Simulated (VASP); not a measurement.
Input:

```xyz
12
Lattice="3.1668 0.0000 0.0000 0.0000 4.4786 0.0000 0.0000 0.0000 24.5629" Properties=species:S:1:pos:R:3 pbc="T T T"
Ta     0.0000     0.0000     8.3229
Ta     1.5834     2.2393     9.9063
Ta     0.0000     0.0000    11.4897
Ta     1.5834     2.2393    13.0731
Ta     0.0000     0.0000    14.6565
Ta     1.5834     2.2393    16.2400
C      1.5834     0.0000     9.9063
C      0.0000     2.2393     8.3229
C      1.5834     0.0000    13.0731
C      0.0000     2.2393    11.4897
C      1.5834     0.0000    16.2400
C      0.0000     2.2393    14.6565
```

All values below come from PBE GGA, VASP's PBE PAW potentials (set 64) (plane waves; VASP). Settings: PREC = Normal, EDIFF = 1E-5, 450 eV cut-off, 9×6×1 Γ-centred mesh, first-order Methfessel-Paxton smearing of 0.10 eV, potentials Ta_pv C.

At this cut-off the stress carries a Pulay error, which pulls relaxed volumes low.

Task: The ions are relaxed. Which structure does the run end with?

Result: 
```xyz
12
Lattice="3.1668 0.0000 0.0000 0.0000 4.4786 0.0000 0.0000 0.0000 24.5629" Properties=species:S:1:pos:R:3 pbc="T T T"
Ta     0.0000     0.0000     8.4980
Ta     1.5834     2.2393     9.7972
Ta     0.0000     0.0000    11.4604
Ta     1.5834     2.2393    13.1025
Ta     0.0000     0.0000    14.7657
Ta     1.5834     2.2393    16.0649
C      1.5834     0.0000     9.8879
C      0.0000     2.2393     8.2959
C      1.5834     0.0000    13.0696
C      0.0000     2.2393    11.4932
C      1.5834     0.0000    16.2669
C      0.0000     2.2393    14.6749
```

Task: How much energy does the relaxation gain?

Result: The energy (σ→0) changes by -69.9 meV/atom, in 8 ionic steps.

| step | E(σ→0) (eV) | max force (eV/Å) | pressure (GPa) | volume (Å³) |
|---|---|---|---|---|
| 1 | -126.7796 | 3.104 | -4.11 | 348.37 |
| 2 | -127.5559 | 0.742 | -1.83 | 348.37 |
| 3 | -127.5559 | 0.758 | -1.82 | 348.37 |
| 4 | -127.6087 | 0.228 | -1.68 | 348.37 |
| 5 | -127.6115 | 0.290 | -1.63 | 348.37 |
| 6 | -127.6180 | 0.071 | -1.64 | 348.37 |
| 7 | -127.6183 | 0.074 | -1.65 | 348.37 |
| 8 | -127.6188 | 0.022 | -1.62 | 348.37 |

The cell is a thin slab with vacuum, built from TaC (rock salt): (110) face.
